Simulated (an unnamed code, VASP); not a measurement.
# Cross-check of AlHNF (F-AlN-H chair bilayer, AB) between VASP and the unnamed code, part 2 of 2

One calculation is typed for both programs; each brings its own data sets. How far apart do they land? Of the first pair: The structure shown is the start of the unnamed-code relaxation below; VASP solves that cell, so the two are compared at the walk's first step.

VASP 6.6.1 and the unnamed code.

So far: Set-up; the unnamed code: relaxation, PBEsol with D3(BJ); VASP: single point, PBEsol with D3(BJ), start cell, pair 1.

### 4. Comparison

Known differences besides the potentials themselves: the unnamed code cuts the interaction across the vacuum, VASP repeats the sheet with a dipole correction (LDIPOL); the cutoff is 420 eV in the unnamed code and 520 eV in VASP; the unnamed code makes its cores anew for this functional, VASP keeps those of its PBE data sets. Total energies have different zeros and are not compared.

Forces (eV/Å; atoms numbered as in POSCAR):

```tsv
atom	unnamed code x, y, z	VASP x, y, z
H1	0.000, 0.000, -0.511	0.000, 0.000, -0.545
H2	0.000, 0.000, -0.503	0.000, 0.000, -0.534
N3	0.000, 0.000, 0.976	0.000, 0.000, 1.002
N4	0.000, 0.000, 0.880	0.000, 0.000, 0.904
Al5	0.000, 0.000, 2.454	0.000, 0.000, 2.373
Al6	0.000, 0.000, 2.327	0.000, 0.000, 2.233
F7	0.000, 0.000, -2.799	0.000, 0.000, -2.712
F8	0.000, 0.000, -2.825	0.000, 0.000, -2.721
```

The forces differ by 39 meV/Å r.m.s., which is 3.6 % of the r.m.s. force of 1.076 eV/Å (both taken over all components). VASP's last cycles still show a density residual of 3e-03, so its state may not be settled. Where the cell holds vacuum, a pressure given here is an average over it and none of the material.

### 5. The unnamed code: relaxation, PBEsol with D3(BJ)

This run makes the geometry at which the two programs are then compared.

The structure compared here is the end of the unnamed-code relaxation.

This is the run of step 2 again, met here at its other cell.

### 6. VASP: single point, PBEsol with D3(BJ), relaxed cell, pair 2

The same cell, functional, mesh and smearing now go to VASP, with its own data sets.

The input, INCAR:

```
SYSTEM = AlHNF
PREC = Accurate
ENCUT = 520
EDIFF = 1E-06
NELM = 120
ISMEAR = -1
SIGMA = 0.05
LREAL = .FALSE.
ALGO = Normal
GGA = PS
IVDW = 12
NBANDS = 24
LORBIT = 11
LWAVE = .FALSE.
LCHARG = .FALSE.
ISIF = 2
LDIPOL = .TRUE.
IDIPOL = 3
DIPOL = 0.5 0.5 0.317
LVHAR = .TRUE.
LASPH = .TRUE.
GGA_COMPAT = .FALSE.
NELMDL = -8
KPAR = 2
```

The input, POSCAR:

```
AlHNF
1.0
    3.1232596954      0.0000000000      0.0000000000
   -1.5616298477      2.7048222389      0.0000000000
    0.0000000000      0.0000000000     42.5599999960
H N Al F
2 2 2 2
Direct
    0.6666666667      0.3333333333      0.2224576309
    0.0000000000      1.0000000000      0.3414545822
    0.6666666667      0.3333333333      0.2467318526
    0.0000000000      1.0000000000      0.3656513683
    0.3333333334      0.6666666666      0.2613735605
    0.6666666667      0.3333333333      0.3806799796
    0.3333333334      0.6666666666      0.3000576394
    0.6666666667      0.3333333333      0.4191873716
```

The input, KPOINTS:

```
Automatic mesh
0
Gamma
12 12 1
0 0 0
```

The projector-augmented-wave data sets are H, N, Al and F (PBE family, release 64).

Command:

```bash
mpirun -np 2 vasp_std
```

Numbers of over 12 decimals in the logs are rounded to 6 here.

Log:

```text
[banner, memory and clock lines left out]
running    2 mpi-ranks, on    1 nodes
[...]
[... a notice as in an earlier step ...]

 LDA part: xc-table for (Slater+PW92), standard interpolation
 POSCAR, INCAR and KPOINTS ok, starting setup
[...]
entering main loop
       N       E                     dE             d eps       ncg     rms          rms(c)
DAV:   1     0.275322828507E+03    0.27532E+03   -0.12058E+04  1024   0.976E+02
DAV:   2    -0.883717564880E+01   -0.28416E+03   -0.26717E+03  1432   0.240E+02
DAV:   3    -0.545463634863E+02   -0.45709E+02   -0.45394E+02  1184   0.108E+02
DAV:   4    -0.556138730780E+02   -0.10675E+01   -0.10659E+01  1128   0.213E+01
[...]
DAV:  29    -0.486909194119E+02   -0.17721E-05   -0.74612E-08   728   0.138E-03    0.614E-04
DAV:  30    -0.486909214821E+02   -0.20702E-05   -0.11842E-07   704   0.154E-03    0.192E-04
DAV:  31    -0.486909219170E+02   -0.43487E-06   -0.15780E-08   776   0.655E-04
   1 F= -.49249661E+02 E0= -.49243096E+02  d E =-.131294E-01
```

From OUTCAR (step 6):

```text
 Edisp (eV)   -0.55874

  Total      -0.20929    -0.20929     0.71156     0.00000     0.00000     0.00000
  in kB      -0.93265    -0.93265     3.17084     0.00000     0.00000     0.00000
  external pressure =        0.44 kB  Pullay stress =        0.00 kB

 POSITION                                       TOTAL-FORCE (eV/Angst)
 -----------------------------------------------------------------------------------
      1.56163      0.90161      9.46780        -0.000000      0.000000     -0.039303
      0.00000      0.00000     14.53231        -0.000000      0.000000     -0.035520
      1.56163      0.90161     10.50091         0.000000     -0.000000      0.024876
      0.00000      0.00000     15.56212        -0.000000      0.000000      0.027650
      0.00000      1.80321     11.12406        -0.000000      0.000000     -0.189732
      1.56163      0.90161     16.20174        -0.000000      0.000000     -0.225084
      0.00000      1.80321     12.77045         0.000000     -0.000000      0.204718
      1.56163      0.90161     17.84061        -0.000000      0.000000      0.232396
 -----------------------------------------------------------------------------------
    total drift:                               -0.000001      0.000001      0.002141

  FREE ENERGIE OF THE ION-ELECTRON SYSTEM (eV)
  ---------------------------------------------------
  free  energy   TOTEN  =       -49.2496610761 eV

  energy  without entropy=      -49.2365316575  energy(sigma->0) =      -49.24309637

[... 1 part as in an earlier step ...]

[... 2 further parts left out ...]
[key lines of the parts left out:]
E-fermi :  -4.4987
```

### 7. Comparison

Forces (eV/Å; atoms numbered as in POSCAR):

```tsv
atom	unnamed code x, y, z	VASP x, y, z
H1	0.000, 0.000, 0.000	0.000, 0.000, -0.039
H2	0.000, 0.000, 0.000	0.000, 0.000, -0.036
N3	0.000, 0.000, 0.000	0.000, 0.000, 0.025
N4	0.000, 0.000, 0.001	0.000, 0.000, 0.028
Al5	0.000, 0.000, 0.000	0.000, 0.000, -0.190
Al6	0.000, 0.000, -0.001	0.000, 0.000, -0.225
F7	0.000, 0.000, 0.000	0.000, 0.000, 0.205
F8	0.000, 0.000, 0.000	0.000, 0.000, 0.232
```

The forces differ by 88 meV/Å r.m.s., where the r.m.s. force is 0.000 eV/Å in the unnamed code and 0.088 eV/Å in VASP: the atoms lie near their places of rest in the unnamed code, so a percentage would say little (all taken over all components). Where the cell holds vacuum, a pressure given here is an average over it and none of the material.

### 8. Results

```yaml
r_m_s_force_difference_single_point_pbesol_with_d3_bj_start_cell_pair_1: 3.6 % of the r.m.s. force
r_m_s_force_difference_single_point_pbesol_with_d3_bj_relaxed_cell_pair_2: 88 meV/Å
```

What this shows: The r.m.s. force difference is 88 meV/Å (single point, PBEsol with D3(BJ), relaxed cell, pair 2), beyond the 12 meV/Å picked in this series as the mark of a large difference. What causes the difference of the single point, PBEsol with D3(BJ), start cell, pair 1 pair stays open here. What causes the difference of the single point, PBEsol with D3(BJ), relaxed cell, pair 2 pair stays open here. Such differences can come from data sets, numerical settings and the points named under the comparisons, not from the functional's error against experiment.

[Lines on the potential files, build, host, timing and source positions are cut from VASP's logs without a mark.]

[Logs are printed without paths, hosts, clocks, repeated set-up lines and the standing remarks that a program may print on its own settings, such as how far it seeks lower states.]

[Hosts, paths, dates, database ids (printed as entryN), source tags and the programs' standing remarks are cut or masked in the printed files.]

[VASP runs that did not converge can be left out without a line of their own.]
